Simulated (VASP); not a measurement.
# Na3SBr (Pm-3m) in VASP: single point with PBE

Aim: the single point of Na3SBr with PBE.

Program: VASP 6.6.1. These are calculated values, not measurements. Logs are shortened: lines on timing, memory, paths and dates and some standing lists are left out, and cuts for length are marked.

### Step 1. The structure

Symmetry: Pm-3m, No. 221, cubic system. The conventional cell has a = 5.834 Å, b = 5.834 Å, c = 5.834 Å, α = 90.00°, β = 90.00°, γ = 90.00°. Br (site symmetry m-3m) has 12 Na at 4.13 Å as nearest neighbours. Around S (site symmetry m-3m) lie 6 Na at 2.92 Å. Na (site symmetry 4/mmm) has 2 S at 2.92 Å as nearest neighbours.

The cell was built by a generator and needn't be a form met in nature.

### Step 2. Single point, PBE

File INCAR:

```
SYSTEM = Na3SBr
PREC = Accurate ; ENCUT = 520
EDIFF = 1E-6 ; ISMEAR = 0
SIGMA = 0.1 ; LREAL = .FALSE.
LASPH = .TRUE. ; NELM = 60
ALGO = Normal ; ISIF = 2
LWAVE = .FALSE. ; LCHARG = .FALSE.
GGA = PE ; NBANDS = 25
```

File KPOINTS:

```
regular mesh
0
G
  4 4 4
  0 0 0
```

File POSCAR:

```
Na3SBr
1.0
    5.8344000000      0.0000000000      0.0000000000
    0.0000000000      5.8344000000      0.0000000000
    0.0000000000      0.0000000000      5.8344000000
Br S Na
1 1 3
Direct
    0.0000000000      0.0000000000      0.0000000000
    0.5000000000      0.5000000000      0.5000000000
    0.5000000000      0.5000000000      0.0000000000
    0.5000000000      0.0000000000      0.5000000000
    0.0000000000      0.5000000000      0.5000000000
```

Potentials or basis: VASP PAW PBE potentials, release 64 (Br, S, Na_pv).

Started as:

```console
$ cat potpaw_PBE.64/Br/POTCAR potpaw_PBE.64/S/POTCAR potpaw_PBE.64/Na_pv/POTCAR > POTCAR
$ mpirun -np 1 vasp_std > vasp.out
```

OUTCAR:

```text
SYSTEM = Na3SBr
   PREC = Accurate
   ENCUT = 520
   EDIFF = 1E-6
   ISMEAR = 0
   LREAL = .FALSE.
   LASPH = .TRUE.
   NELM = 60
   ISIF = 2
   GGA = PE

 ion  position               nearest neighbor table
   1  0.000  0.000  0.000-
   2  0.500  0.500  0.500-
   3  0.500  0.500  0.000-
   4  0.500  0.000  0.500-
   5  0.000  0.500  0.500-

  LATTYP: Found a simple cubic cell.
 ALAT       =     5.8344000000

  Lattice vectors:

 A1 = (   5.8344000000,   0.0000000000,   0.0000000000)
 A2 = (   0.0000000000,   5.8344000000,   0.0000000000)
 A3 = (   0.0000000000,   0.0000000000,   5.8344000000)

Analysis of symmetry for initial positions (statically):
=====================================================================
 Subroutine PRICEL returns:
 Original cell was already a primitive cell.

 Routine SETGRP: Setting up the symmetry group for a
 simple cubic supercell.

 Subroutine GETGRP returns: Found 48 space group operations
 (whereof 48 operations were pure point group operations)
 out of a pool of 48 trial point group operations.

The static configuration has the point symmetry O_h .

Analysis of symmetry for dynamics (positions and initial velocities):
=====================================================================
 Subroutine PRICEL returns:
 Original cell was already a primitive cell.

 Routine SETGRP: Setting up the symmetry group for a
 simple cubic supercell.

 Subroutine GETGRP returns: Found 48 space group operations
 (whereof 48 operations were pure point group operations)
 out of a pool of 48 trial point group operations.

The dynamic configuration has the point symmetry O_h .

 Subroutine INISYM returns: Found 48 space group operations
 (whereof 48 operations are pure point group operations),
 and found     1 'primitive' translations

----------------------------------------------------------------------------------------

                                     Primitive cell

  volume of cell :     198.6043

  direct lattice vectors                    reciprocal lattice vectors
     5.834400000  0.000000000  0.000000000     0.171397230  0.000000000  0.000000000
     0.000000000  5.834400000  0.000000000     0.000000000  0.171397230  0.000000000
     0.000000000  0.000000000  5.834400000     0.000000000  0.000000000  0.171397230

  length of vectors
     5.834400000  5.834400000  5.834400000     0.171397230  0.171397230  0.171397230

  position of ions in fractional coordinates (direct lattice)
     0.000000000  0.000000000  0.000000000
     0.500000000  0.500000000  0.500000000
     0.500000000  0.500000000  0.000000000
     0.500000000  0.000000000  0.500000000
     0.000000000  0.500000000  0.500000000

  ion indices of the primitive-cell ions
   primitive index   ion index
                 1           1
                 2           2
                 3           3
                 4           4
                 5           5

----------------------------------------------------------------------------------------

 KPOINTS: regular mesh

Automatic generation of k-mesh.
 Grid dimensions read from file:
 generate k-points for:    4    4    4

 Generating k-lattice:

  Cartesian coordinates                     Fractional coordinates (reciprocal lattice)
     0.042849308  0.000000000  0.000000000     0.250000000  0.000000000  0.000000000
     0.000000000  0.042849308  0.000000000     0.000000000  0.250000000  0.000000000
     0.000000000  0.000000000  0.042849308     0.000000000  0.000000000  0.250000000

  Length of vectors
     0.042849308  0.042849308  0.042849308

  Shift w.r.t. Gamma in fractional coordinates (k-lattice)
     0.000000000  0.000000000  0.000000000

 Subroutine IBZKPT returns following result:
 ===========================================

 Found     10 irreducible k-points:

 Following reciprocal coordinates:
            Coordinates               Weight
  0.000000  0.000000  0.000000      1.000000
  0.250000  0.000000  0.000000      6.000000
  0.500000  0.000000  0.000000      3.000000
  0.250000  0.250000  0.000000     12.000000
  0.500000  0.250000  0.000000     12.000000
  0.500000  0.500000  0.000000      3.000000
  0.250000  0.250000  0.250000      8.000000
  0.500000  0.250000  0.250000     12.000000
  0.500000  0.500000  0.250000      6.000000
  0.500000  0.500000  0.500000      1.000000
   k-points           NKPTS =     10   k-points in BZ     NKDIM =     10   number of bands    NBANDS=     25
   number of dos      NEDOS =    301   number of ions     NIONS =      5
   total plane-waves  NPLWV = 110592
   dimension x,y,z NGX =    48 NGY =   48 NGZ =   48
   dimension x,y,z NGXF=    96 NGYF=   96 NGZF=   96
   ions per type =               1   1   3
   NGX,Y,Z   is equivalent  to a cutoff of  13.68, 13.68, 13.68 a.u.
   NGXF,Y,Z  is equivalent  to a cutoff of  27.35, 27.35, 27.35 a.u.
 SYSTEM =  Na3SBr
   PREC   = accura    normal or accurate (medium, high low for compatibility)
   ISTART =      0    job   : 0-new  1-cont  2-samecut
   ICHARG =      2    charge: 1-file 2-atom 10-const
   ISPIN  =      1    spin polarized calculation?
   LNONCOLLINEAR =      F non collinear calculations
   LSORBIT =      F    spin-orbit coupling
   LASPH  =      T    aspherical Exc in radial PAW
   ENCUT  =  520.0 eV  38.22 Ry    6.18 a.u.  10.85 10.85 10.85*2*pi/ulx,y,z
   NELM   =     60;   NELMIN=  2; NELMDL= -5     # of ELM steps
   EDIFF  = 0.1E-05   stopping-criterion for ELM
   LREAL  =      F    real-space projection
   EDIFFG = 0.1E-04   stopping-criterion for IOM
   NSW    =      0    number of steps for IOM
   IBRION =     -1    ionic relax: 0-MD 1-quasi-New 2-CG
   NFREE  =      0    steps in history (QN), initial steepest desc. (CG)
   ISIF   =      2    stress and relaxation
   ISYM   =      2    0-nonsym 1-usesym 2-fastsym
   POTIM  = 0.5000    time-step for ionic-motion
   TEBEG  =    0.0;   TEEND  =   0.0 temperature during run
   PSTRESS=    0.0 pullay stress
   NELECT =      34.0000    total number of electrons
   NUPDOWN=      -1.0000    fix difference up-down
   EMIN   =  10.00;   EMAX   =-10.00  energy-range for DOS
   EFERMI =   0.00;   METHOD = LEGACY
   ISMEAR =     0;   SIGMA  =   0.10  broadening in eV -4-tet -1-fermi 0-gaus
   EFERMI_NEDOS =   21; number of points for ismear=-14 and -15
   IALGO  =     38    algorithm
   IMIX   =      4    mixing-type and parameters
     AMIX     =   0.40;   BMIX     =  1.00
     AMIX_MAG =   1.60;   BMIX_MAG =  1.00
  volume/ion in A,a.u.               =      39.72       268.05
  Fermi-wavevector in a.u.,A,eV,Ry     =   0.909016  1.717791 11.242635  0.826310
  Thomas-Fermi vector in A             =   2.033011
   LORBIT       =      0    0 simple, 1 ext, 2 COOP (PROOUT), +10 PAW based schemes
   GGA     = PE    functional components
   LHFCALC =     F    Hartree Fock is set to
   AEXX    =    0.0000 exact exchange contribution
   IVDW    =     0    specifies the selected vdW correction
   LEPSILON=     F    determine dielectric tensor
   LRPA    =     F    only Hartree local field effects (RPA)
 non-spin polarized calculation
 Gauss-broadening in eV      SIGMA  =   0.10
  energy-cutoff  :      520.00
  volume of cell :      198.60
 maximum number of plane-waves:      5400
 NGX is ok and might be reduce to    48
   NGX = 21   NGY = 21   NGZ = 21

 number of electron      34.0000045 magnetization

 Free energy of the ion-electron system (eV)
  ---------------------------------------------------
  ext. energy  EPLUGINS =         0.00000000
  ---------------------------------------------------
  free energy    TOTEN  =       -14.90669866 eV

  energy without entropy =      -14.90669866  energy(sigma->0) =      -14.90669866

 E-fermi :  -1.2731     XC(G=0):  -6.1236

 val. band max:       -1.7656531222   @ k =   0.0000   0.0000   0.0000
 cond. band min:       0.2894818315   @ k =   0.0000   0.0000   0.0000
 fundamental gap:      2.0551349536
 Fermi energy:        -1.2731267128

 k-point     1 :       0.0000    0.0000    0.0000
  band No.  band energies     occupation
      1     -24.8200      2.00000
      2     -24.8200      2.00000
      3     -24.8200      2.00000
      4     -24.8189      2.00000
      5     -24.8189      2.00000
      6     -24.8189      2.00000
[... 17 lines left out ...]
     24       5.9118      0.00000
     25       5.9118      0.00000

 k-point     2 :       0.2500    0.0000    0.0000
  band No.  band energies     occupation
      1     -24.8200      2.00000
      2     -24.8198      2.00000
      3     -24.8198      2.00000
      4     -24.8190      2.00000
      5     -24.8190      2.00000
      6     -24.8189      2.00000
[... 17 lines left out ...]
     24       5.4255      0.00000
     25       5.5555      0.00000

 k-point     3 :       0.5000    0.0000    0.0000
  band No.  band energies     occupation
      1     -24.8200      2.00000
      2     -24.8194      2.00000
      3     -24.8194      2.00000
      4     -24.8194      2.00000
      5     -24.8194      2.00000
      6     -24.8189      2.00000
[... 17 lines left out ...]
     24       5.3280      0.00000
     25       5.3280      0.00000

 k-point     4 :       0.2500    0.2500    0.0000
  band No.  band energies     occupation
      1     -24.8210      2.00000
      2     -24.8197      2.00000
      3     -24.8195      2.00000
      4     -24.8193      2.00000
      5     -24.8191      2.00000
      6     -24.8178      2.00000
[... 17 lines left out ...]
     24       5.0362      0.00000
     25       6.3641      0.00000
[... 85 lines left out ...]
 k-point     8 :       0.5000    0.2500    0.2500
  band No.  band energies     occupation
      1     -24.8217      2.00000
      2     -24.8214      2.00000
      3     -24.8209      2.00000
      4     -24.8179      2.00000
      5     -24.8174      2.00000
      6     -24.8172      2.00000
[... 17 lines left out ...]
     24       6.5954      0.00000
     25       6.5998      0.00000

 k-point     9 :       0.5000    0.5000    0.2500
  band No.  band energies     occupation
      1     -24.8224      2.00000
      2     -24.8215      2.00000
      3     -24.8215      2.00000
      4     -24.8173      2.00000
      5     -24.8173      2.00000
      6     -24.8164      2.00000
[... 17 lines left out ...]
     24       6.2195      0.00000
     25       6.4172      0.00000

 k-point    10 :       0.5000    0.5000    0.5000
  band No.  band energies     occupation
      1     -24.8224      2.00000
      2     -24.8224      2.00000
      3     -24.8224      2.00000
      4     -24.8164      2.00000
      5     -24.8164      2.00000
      6     -24.8164      2.00000
[... 17 lines left out ...]
     24       5.2210      0.00000
     25       5.4170      0.00000

------------------------ aborting loop because EDIFF is reached ----------------------------------------

  FORCE on cell =-STRESS in cart. coord.  units (eV):
  Direction    XX          YY          ZZ          XY          YZ          ZX
  --------------------------------------------------------------------------------------
  -------------------------------------------------------------------------------------
  Total       -3.8411392     -3.8411392     -3.8411392     -0.0000000      0.0000000     -0.0000000
  in kB      -30.9871780    -30.9871780    -30.9871780     -0.0000000      0.0000000     -0.0000000
  external PRESSURE =     -30.9871780 kB  Pullay stress =       0.0000000 kB

 VOLUME and BASIS-vectors are now :
 -----------------------------------------------------------------------------
  energy-cutoff  :      520.00
  volume of cell :      198.60
      direct lattice vectors                 reciprocal lattice vectors
     5.834400000  0.000000000  0.000000000     0.171397230  0.000000000  0.000000000
     0.000000000  5.834400000  0.000000000     0.000000000  0.171397230  0.000000000
     0.000000000  0.000000000  5.834400000     0.000000000  0.000000000  0.171397230

 POSITION                                       TOTAL-FORCE (eV/Angst)
 -----------------------------------------------------------------------------------
      0.00000      0.00000      0.00000         0.000000      0.000000      0.000000
      2.91720      2.91720      2.91720         0.000000      0.000000      0.000000
      2.91720      2.91720      0.00000         0.000000      0.000000      0.000000
      2.91720      0.00000      2.91720         0.000000      0.000000      0.000000
      0.00000      2.91720      2.91720         0.000000      0.000000      0.000000
 -----------------------------------------------------------------------------------
    total drift:                                0.000000      0.000000     -0.000000

  FREE ENERGIE OF THE ION-ELECTRON SYSTEM (eV)
  ---------------------------------------------------
  free  energy   TOTEN  =       -14.9066986597 eV

  energy  without entropy=      -14.9066986597  energy(sigma->0) =      -14.90669866
```

Wall time 62 s (1 thread of Intel Xeon Platinum 8488C (Sapphire Rapids), shared host); peak memory 0.31 GiB.

What came out:

| Quantity | Value |
| --- | --- |
| Free energy | -14.9067 eV |
| Pressure | -3.1 GPa |
| Band gap on the k mesh | 2.06 eV, direct |

Levels at points of the mesh, in eV from the valence-band top:
```tsv
k point	band 13	band 14	band 15	band 16	band 17	band 18	band 19	band 20	band 21	band 22
(0.00, 0.00, 0.00)	-0.81	-0.81	0.00	0.00	0.00	2.06	4.73	4.73	7.48	7.48
(0.50, 0.00, 0.00)	-0.72	-0.72	-0.52	-0.08	-0.08	3.76	4.01	5.77	5.91	6.71
(0.50, 0.50, 0.00)	-1.13	-0.70	-0.15	-0.15	-0.06	4.07	4.08	5.49	5.49	6.18
(0.50, 0.50, 0.50)	-0.89	-0.89	-0.41	-0.41	-0.41	5.30	5.30	5.30	5.59	5.59
```
